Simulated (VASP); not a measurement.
# FeAs2 (P4/mmm) in VASP: a series of runs

The runs below take FeAs2 through single point, relaxation of cell and atoms, with r2SCAN+U.

All numbers are computed with VASP 6.6.1; they aren't measurements. Logs are shortened: lines on timing, memory, paths and dates and some standing lists are left out, and cuts for length are marked.

### 1 The cell of the first run

The structure is tetragonal, space group P4/mmm (No. 123). The conventional cell has a = 2.769 Å, b = 2.769 Å, c = 7.208 Å, α = 90.00°, β = 90.00°, γ = 90.00°. Within 3.3 Å of Fe (site symmetry 4/mmm) lie 8 As at 2.50 Å and 4 Fe at 2.77 Å. As (site symmetry 4mm) has 4 Fe at 2.50 Å and 5 As at 2.77 to 3.10 Å within 3.3 Å.

### 2 Single point, r2SCAN+U

POSCAR

```
FeAs2
1.0
    2.7690610209      0.0000000000      0.0000000000
    0.0000000000      2.7690610209      0.0000000000
    0.0000000000      0.0000000000      7.2084540843
Fe As
1 2
Direct
    0.0000000000      0.0000000000      0.0000000000
    0.5000000000      0.5000000000      0.2150591425
    0.5000000000      0.5000000000      0.7849408575
```

INCAR.step1

```
ALGO     = Normal         # electronic algorithm
EDIFF    = 1E-4           # SCF threshold, eV
ENCUT    = 520            # plane-wave cutoff, eV
GGA      = PE             # functional
ISMEAR   = -1             # smearing method
LASPH    = True           # aspherical terms in the spheres
LCHARG   = False          # write CHGCAR
LDAU     = True           # DFT+U
LDAUJ    = 0 0          
LDAUL    = 2 -1           # shell
LDAUTYPE = 2            
LDAUU    = 1 0            # U, eV
LMAXMIX  = 4              # l up to which the mixer works
LREAL    = False          # projectors in reciprocal space
LWAVE    = True           # write WAVECAR
NBANDS   = 16             # bands
NELM     = 150            # most SCF steps
PREC     = Accurate       # precision mode
SIGMA    = 0.1            # smearing width, eV
```

INCAR.step2

```
ALGO     = Normal         # electronic algorithm
EDIFF    = 1E-6           # SCF threshold, eV
ENCUT    = 520            # plane-wave cutoff, eV
ISIF     = 2              # what is computed and relaxed
ISMEAR   = -1             # smearing method
ISTART   = 1            
LASPH    = True           # aspherical terms in the spheres
LCHARG   = False          # write CHGCAR
LDAU     = True           # DFT+U
LDAUJ    = 0 0          
LDAUL    = 2 -1           # shell
LDAUPRINT= 1            
LDAUTYPE = 2            
LDAUU    = 1 0            # U, eV
LMAXMIX  = 4              # l up to which the mixer works
LMIXTAU  = True         
LREAL    = False          # projectors in reciprocal space
LWAVE    = False          # write WAVECAR
METAGGA  = R2SCAN         # meta-GGA
NBANDS   = 16             # bands
NELM     = 150            # most SCF steps
PREC     = Accurate       # precision mode
SIGMA    = 0.1            # smearing width, eV
```

KPOINTS

```
k-points
0
Gamma
  6 6 3
```

Potentials or basis: VASP PAW PBE potentials, release 64 (Fe, As).

Started as:

```bash
cat potpaw_PBE.64/Fe/POTCAR potpaw_PBE.64/As/POTCAR > POTCAR
cp INCAR.step1 INCAR
mpirun -np 1 vasp_std > vasp.out
cp INCAR.step2 INCAR
mpirun -np 1 vasp_std > vasp.out
```

OUTCAR:

```text
EDIFF = 1E-6
   ENCUT = 520
   ISIF = 2
   ISMEAR = -1
   ISTART = 1
   LASPH = True
   LREAL = False
   METAGGA = R2SCAN
   NELM = 150
   PREC = Accurate

 ion  position               nearest neighbor table
   1  0.000  0.000  0.000-   2 2.50   3 2.50   2 2.50   3 2.50   2 2.50   3 2.50   2 2.50   3 2.50

   2  0.500  0.500  0.215-   1 2.50   1 2.50   1 2.50   1 2.50
   3  0.500  0.500  0.785-   1 2.50   1 2.50   1 2.50   1 2.50

  LATTYP: Found a simple tetragonal cell.
 ALAT       =     2.7690610209
 C/A-ratio  =     2.6032124355

  Lattice vectors:

 A1 = (   2.7690610209,   0.0000000000,   0.0000000000)
 A2 = (   0.0000000000,   2.7690610209,   0.0000000000)
 A3 = (   0.0000000000,   0.0000000000,   7.2084540843)

Analysis of symmetry for initial positions (statically):
=====================================================================
 Subroutine PRICEL returns:
 Original cell was already a primitive cell.

 Routine SETGRP: Setting up the symmetry group for a
 simple tetragonal supercell.

 Subroutine GETGRP returns: Found 16 space group operations
 (whereof 16 operations were pure point group operations)
 out of a pool of 16 trial point group operations.

The static configuration has the point symmetry D_4h.

Analysis of symmetry for dynamics (positions and initial velocities):
=====================================================================
 Subroutine PRICEL returns:
 Original cell was already a primitive cell.

 Routine SETGRP: Setting up the symmetry group for a
 simple tetragonal supercell.

 Subroutine GETGRP returns: Found 16 space group operations
 (whereof 16 operations were pure point group operations)
 out of a pool of 16 trial point group operations.

The dynamic configuration has the point symmetry D_4h.

 Subroutine INISYM returns: Found 16 space group operations
 (whereof 16 operations are pure point group operations),
 and found     1 'primitive' translations

----------------------------------------------------------------------------------------

                                     Primitive cell

  volume of cell :      55.2723

  direct lattice vectors                    reciprocal lattice vectors
     2.769061021  0.000000000  0.000000000     0.361133248  0.000000000  0.000000000
     0.000000000  2.769061021  0.000000000     0.000000000  0.361133248  0.000000000
     0.000000000  0.000000000  7.208454084     0.000000000  0.000000000  0.138726000

  length of vectors
     2.769061021  2.769061021  7.208454084     0.361133248  0.361133248  0.138726000

  position of ions in fractional coordinates (direct lattice)
     0.000000000  0.000000000  0.000000000
     0.500000000  0.500000000  0.215059143
     0.500000000  0.500000000  0.784940857

  ion indices of the primitive-cell ions
   primitive index   ion index
                 1           1
                 2           2
                 3           3

----------------------------------------------------------------------------------------

 KPOINTS: k-points

Automatic generation of k-mesh.
 Grid dimensions read from file:
 generate k-points for:    6    6    3

 Generating k-lattice:

  Cartesian coordinates                     Fractional coordinates (reciprocal lattice)
     0.060188875  0.000000000  0.000000000     0.166666667  0.000000000  0.000000000
[... 37 lines left out ...]
   number of dos      NEDOS =    301   number of ions     NIONS =      3
   total plane-waves  NPLWV =  31104
   dimension x,y,z NGX =    24 NGY =   24 NGZ =   54
   dimension x,y,z NGXF=    48 NGYF=   48 NGZF=  108
   ions per type =               1   2
   NGX,Y,Z   is equivalent  to a cutoff of  14.41, 14.41, 12.45 a.u.
   NGXF,Y,Z  is equivalent  to a cutoff of  28.82, 28.82, 24.91 a.u.
 SYSTEM =  unknown system
   PREC   = accura    normal or accurate (medium, high low for compatibility)
   ISTART =      1    job   : 0-new  1-cont  2-samecut
   ICHARG =      0    charge: 1-file 2-atom 10-const
   ISPIN  =      1    spin polarized calculation?
   LNONCOLLINEAR =      F non collinear calculations
   LSORBIT =      F    spin-orbit coupling
   LASPH  =      T    aspherical Exc in radial PAW
   ENCUT  =  520.0 eV  38.22 Ry    6.18 a.u.   5.15  5.15 13.40*2*pi/ulx,y,z
   NELM   =    150;   NELMIN=  2; NELMDL=  0     # of ELM steps
   EDIFF  = 0.1E-05   stopping-criterion for ELM
   LREAL  =      F    real-space projection
   EDIFFG = 0.1E-04   stopping-criterion for IOM
   NSW    =      0    number of steps for IOM
   IBRION =     -1    ionic relax: 0-MD 1-quasi-New 2-CG
   NFREE  =      0    steps in history (QN), initial steepest desc. (CG)
   ISIF   =      2    stress and relaxation
   ISYM   =      2    0-nonsym 1-usesym 2-fastsym
   POTIM  = 0.5000    time-step for ionic-motion
   TEBEG  =    0.0;   TEEND  =   0.0 temperature during run
   PSTRESS=    0.0 pullay stress
   NELECT =      18.0000    total number of electrons
   NUPDOWN=      -1.0000    fix difference up-down
   EMIN   =  10.00;   EMAX   =-10.00  energy-range for DOS
   EFERMI =   0.00;   METHOD = LEGACY
   ISMEAR =    -1;   SIGMA  =   0.10  broadening in eV -4-tet -1-fermi 0-gaus
   EFERMI_NEDOS =   21; number of points for ismear=-14 and -15
   IALGO  =     38    algorithm
   IMIX   =      4    mixing-type and parameters
     AMIX     =   0.40;   BMIX     =  1.00
     AMIX_MAG =   1.60;   BMIX_MAG =  1.00
  volume/ion in A,a.u.               =      18.42       124.33
  Fermi-wavevector in a.u.,A,eV,Ry     =   1.126324  2.128443 17.260424  1.268605
  Thomas-Fermi vector in A             =   2.263005
   LORBIT       =      0    0 simple, 1 ext, 2 COOP (PROOUT), +10 PAW based schemes
 LDA+U is selected, type is set to LDAUTYPE =  2
   angular momentum for each species LDAUL =     2   -1
   U (eV)           for each species LDAUU =   1.0  0.0
   J (eV)           for each species LDAUJ =   0.0  0.0
   METAGGA = R2SCAN    functional components
   LHFCALC =     F    Hartree Fock is set to
   AEXX    =    0.0000 exact exchange contribution
   IVDW    =     0    specifies the selected vdW correction
   LEPSILON=     F    determine dielectric tensor
   LRPA    =     F    only Hartree local field effects (RPA)
 non-spin polarized calculation
  energy-cutoff  :      520.00
  volume of cell :       55.27
 maximum number of plane-waves:      1507
 NGX is ok and might be reduce to    24
   NGX = 11   NGY = 11   NGZ = 27

atom =   1  type =  1  l = 2

 onsite density matrix

spin component  1

  0.7513  0.0000  0.0000  0.0000 -0.0000
  0.0000  0.7037  0.0000  0.0000  0.0000
  0.0000  0.0000  0.6497 -0.0000  0.0000
  0.0000  0.0000 -0.0000  0.7037  0.0000
 -0.0000  0.0000  0.0000  0.0000  0.4704

spin component  2

  0.7513  0.0000  0.0000  0.0000 -0.0000
  0.0000  0.7037  0.0000  0.0000  0.0000
  0.0000  0.0000  0.6497 -0.0000  0.0000
  0.0000  0.0000 -0.0000  0.7037  0.0000
 -0.0000  0.0000  0.0000  0.0000  0.4704

 occupancies and eigenvectors

  o =  0.4704  v =  0.0000  0.0000  0.0000  0.0000 -1.0000  0.0000  0.0000  0.0000  0.0000  0.0000      0.0000  0.0000  0.0000  0.0000  0.0000  0.0000  0.0000  0.0000  0.0000  0.0000
  o =  0.4704  v =  0.0000  0.0000  0.0000  0.0000  0.0000  0.0000  0.0000  0.0000  0.0000 -1.0000      0.0000  0.0000  0.0000  0.0000  0.0000  0.0000  0.0000  0.0000  0.0000  0.0000
  o =  0.6497  v =  0.0000  0.0000 -1.0000 -0.0000 -0.0000  0.0000  0.0000  0.0000  0.0000  0.0000      0.0000  0.0000  0.0000  0.0000  0.0000  0.0000  0.0000  0.0000  0.0000  0.0000
  o =  0.6497  v =  0.0000  0.0000  0.0000  0.0000  0.0000  0.0000  0.0000 -1.0000 -0.0000 -0.0000      0.0000  0.0000  0.0000  0.0000  0.0000  0.0000  0.0000  0.0000  0.0000  0.0000
  o =  0.7037  v =  0.0000  0.0000  0.0000  0.0000  0.0000  0.0000  0.7328 -0.0000  0.6805  0.0000      0.0000  0.0000  0.0000  0.0000  0.0000  0.0000  0.0000  0.0000  0.0000  0.0000
  o =  0.7037  v =  0.0000  0.7328 -0.0000  0.6805  0.0000  0.0000  0.0000  0.0000  0.0000  0.0000      0.0000  0.0000  0.0000  0.0000  0.0000  0.0000  0.0000  0.0000  0.0000  0.0000
  o =  0.7037  v =  0.0000  0.0000  0.0000  0.0000  0.0000  0.0000 -0.6805 -0.0000  0.7328 -0.0000      0.0000  0.0000  0.0000  0.0000  0.0000  0.0000  0.0000  0.0000  0.0000  0.0000
  o =  0.7037  v =  0.0000 -0.6805 -0.0000  0.7328 -0.0000  0.0000  0.0000  0.0000  0.0000  0.0000      0.0000  0.0000  0.0000  0.0000  0.0000  0.0000  0.0000  0.0000  0.0000  0.0000
  o =  0.7513  v =  1.0000  0.0000  0.0000  0.0000  0.0000  0.0000  0.0000  0.0000  0.0000  0.0000      0.0000  0.0000  0.0000  0.0000  0.0000  0.0000  0.0000  0.0000  0.0000  0.0000
  o =  0.7513  v =  0.0000  0.0000  0.0000  0.0000  0.0000  1.0000  0.0000  0.0000  0.0000  0.0000      0.0000  0.0000  0.0000  0.0000  0.0000  0.0000  0.0000  0.0000  0.0000  0.0000

 number of electron      18.0000003 magnetization

 Free energy of the ion-electron system (eV)
  ---------------------------------------------------
  ext. energy  EPLUGINS =         0.00000000
  ---------------------------------------------------
  free energy    TOTEN  =       -41.97524440 eV

  energy without entropy =      -41.92258594  energy(sigma->0) =      -41.94891517

 E-fermi :   4.9273     XC(G=0): -10.8259

 val. band max:        4.7416766421   @ k =   0.5000   0.3333   0.0000
 cond. band min:       5.0155946226   @ k =   0.3333   0.3333   0.0000
 fundamental gap:      0.2739179805
 Fermi energy:         4.9273468061

 k-point     1 :       0.0000    0.0000    0.0000
  band No.  band energies     occupation
      1     -10.6123      2.00000
      2      -8.9878      2.00000
      3      -1.9288      2.00000
      4       2.1662      2.00000
      5       3.3369      2.00000
      6       3.3369      2.00000
[... 357 lines left out ...]
      3      -0.6167      2.00000
      4      -0.6167      2.00000
      5       0.0521      2.00000
      6       0.0521      2.00000
[... 8 lines left out ...]
     15       8.8865      0.00000
     16      10.6306      0.00000

------------------------ aborting loop because EDIFF is reached ----------------------------------------

  FORCE on cell =-STRESS in cart. coord.  units (eV):
  Direction    XX          YY          ZZ          XY          YZ          ZX
  --------------------------------------------------------------------------------------
  -------------------------------------------------------------------------------------
  Total       -0.0135701     -0.0135701      0.0230853      0.0000000      0.0000000      0.0000000
  in kB       -0.3933553     -0.3933553      0.6691741      0.0000000      0.0000000      0.0000000
  external PRESSURE =      -0.0391788 kB  Pullay stress =       0.0000000 kB

 VOLUME and BASIS-vectors are now :
 -----------------------------------------------------------------------------
  energy-cutoff  :      520.00
  volume of cell :       55.27
      direct lattice vectors                 reciprocal lattice vectors
     2.769061021  0.000000000  0.000000000     0.361133248  0.000000000  0.000000000
     0.000000000  2.769061021  0.000000000     0.000000000  0.361133248  0.000000000
     0.000000000  0.000000000  7.208454084     0.000000000  0.000000000  0.138726000

 POSITION                                       TOTAL-FORCE (eV/Angst)
 -----------------------------------------------------------------------------------
      0.00000      0.00000      0.00000         0.000000     -0.000000      0.000000
      1.38453      1.38453      1.55024         0.000000     -0.000000      0.007435
      1.38453      1.38453      5.65821        -0.000000      0.000000     -0.007435
 -----------------------------------------------------------------------------------
    total drift:                                0.000000     -0.000000     -0.000000

  FREE ENERGIE OF THE ION-ELECTRON SYSTEM (eV)
  ---------------------------------------------------
  free  energy   TOTEN  =       -41.9752443986 eV

  energy  without entropy=      -41.9225859429  energy(sigma->0) =      -41.94891517
```

Run time: 35 s. Hardware: 1 thread of Intel Xeon Platinum 8559C (Emerald Rapids), shared host; peak memory 0.18 GiB.

What came out:

```yaml
Free_energy: -41.9752 eV
Pressure: 0.0 GPa
Largest_force: 0.007 eV/Å
Band_gap_on_the_k_mesh: zero (band 9 reaches 5.38 eV, above the bottom of band 10 at 5.02 eV)
```

Forces in eV/Å, atoms in the order of the input:
```
Fe   0.000  0.000  0.000
As   0.000  0.000  0.007
As   0.000  0.000 -0.007
```

Stress tensor (GPa, compression positive):
```
-0.04  0.00  0.00
 0.00 -0.04  0.00
 0.00  0.00  0.07
```

Levels at points of the mesh, in eV from the Fermi level:
```tsv
k point	band 7	band 8	band 9	band 10	band 11	band 12
(0.00, 0.00, 0.00)	-1.52	-1.44	-0.86	3.53	3.53	5.01
(0.50, 0.00, 0.00)	-2.11	-2.07	-0.98	0.37	3.52	3.53
(0.50, 0.50, 0.00)	-2.92	-1.53	0.46	0.96	0.96	2.95
```

Eigenvalues of the final occupation matrices:
```tsv
site	spin	trace	eigenvalues
site 1 d	1	3.28	0.47 0.65 0.70 0.70 0.75
site 1 d	2	3.28	0.47 0.65 0.70 0.70 0.75
```

Caveat: the k points lie up to 0.38 Å⁻¹ apart; the PAW data sets were made with another functional, which shifts forces and pressure a little; U without spin polarisation on a metal has little footing; the U is typed as a test and isn't derived for this compound. Spin polarisation is off, so any magnetic state and its effect on volume and gap are missing.

[end of part 1 of 2]
